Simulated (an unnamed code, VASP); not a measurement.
# Ba3Mg in VASP and in the unnamed code

The input INCAR:

```
SYSTEM = Ba3Mg
ALGO = Fast
EDIFF = 1E-6
EDIFFG = -0.04
ENCUT = 600
GGA = PE
IBRION = 2
ISIF = 3
ISMEAR = 0
LASPH = .TRUE.
LCHARG = .FALSE.
LREAL = .FALSE.
LWAVE = .FALSE.
NELM = 100
NSW = 90
PREC = Accurate
SIGMA = 0.1
```

File KPOINTS:

```
k-points
0
G
  4 4 4
  0 0 0
```

The input POSCAR:

```
Ba3Mg
1.0
    5.0482180696      0.0000000000      0.0000000000
    0.0000000000      5.0482180696      0.0000000000
    0.0000000000      0.0000000000      5.0482180696
Ba Mg
3 1
Direct
    0.0000000000      0.5000000000      0.5000000000
    0.5000000000      0.0000000000      0.5000000000
    0.5000000000      0.5000000000      0.0000000000
    0.0000000000      0.0000000000      0.0000000000
```

Input for the unnamed code:

```yaml
crystal:
  lattice:
    - [5.0482180696, 0.0, 0.0]
    - [0.0, 5.0482180696, 0.0]
    - [0.0, 0.0, 5.0482180696]
  atoms:
    - { symbol: Ba, position: [0.0, 0.5, 0.5] }
    - { symbol: Ba, position: [0.5, 0.0, 0.5] }
    - { symbol: Ba, position: [0.5, 0.5, 0.0] }
    - { symbol: Mg, position: [0.0, 0.0, 0.0] }
basis:
  ecutwfc: 420
kpoints:
  mp_grid: { grid: [4, 4, 4] }
hamiltonian:
  xc: pbe
scf:
  occupations: { method: gaussian, width: 0.1 }
  lower_state_search: "off"
output:
  forces: true
  stress: true
  eigenvalues: true
relax:
  adjacent_minimum: "off"
  f_tol: 0.04
  max_steps: 70
  cell: { stress_tol: 0.4 }
```

Alike in both runs: task relaxation of cell and atoms; functional PBE; k mesh 4 × 4 × 4; occupations gaussian, width 0.1 eV; no spin polarisation.

```csv
,VASP,unnamed code
version,VASP 6.6.1,unnamed code
potentials or method,"VASP PAW PBE potentials, release 64 (Ba_sv, Mg)","scalar-relativistic, plane waves, PAW"
plane-wave cutoff (eV),600,420
valence electrons in the cell,32,40
```

The unnamed code gave:

| Property | Result |
| --- | --- |
| gap on the k mesh at the Fermi level, each at its own relaxed structure (eV) | none |
| relaxed volume (Å³/atom) | 50.03 |
| relaxed cell length with the largest relative difference (Å) | 5.849 |
| energy change over the relaxation (meV/atom) | -439 |

Problem. What did VASP give for the same quantities?

Solution. gap on the k mesh at the Fermi level, each at its own relaxed structure (eV): none; relaxed volume (Å³/atom): 50.64; relaxed cell length with the largest relative difference (Å): 5.873; energy change over the relaxation (meV/atom): -475.

A gap of «none» marks a metal or a gap that the smearing closes. The two sets of potentials don't hold the same shells in valence.

Caveats: the volume moved by over 15 % (VASP). Spin-orbit coupling is left out, which matters for the levels of Ba.

Time and hardware:

- unnamed code: 17 s of wall time on 1 thread of an Arm Neoverse V2, started by `dft run input.yaml --threads 1 --pin off --max-ram 2560MiB --backend cpu --events-out ev --progress --plain --runs-dir out`.

Each time is that of a single run on a host shared with other jobs, which can slow it. The unnamed code's time covers its whole relaxation, of 7 steps. The unnamed code was a development build.
